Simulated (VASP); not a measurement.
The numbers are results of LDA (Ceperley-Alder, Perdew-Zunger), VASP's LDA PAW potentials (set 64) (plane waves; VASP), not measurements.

Gaps are without spin-orbit coupling. VBr2 was run ferromagnetic, though the real crystal orders antiferromagnetically at low temperature.

Problem. Order these relaxed crystals by band gap, smallest first: CdCl2, R-3m (166); CaSe, Fm-3m (225); MgF2, P4_2/mnm (136); VBr2, P-3m1 (164).

Solution. VBr2, P-3m1 (164) (0.45 eV), CaSe, Fm-3m (225) (1.71 eV), CdCl2, R-3m (166) (3.30 eV), MgF2, P4_2/mnm (136) (7.16 eV)
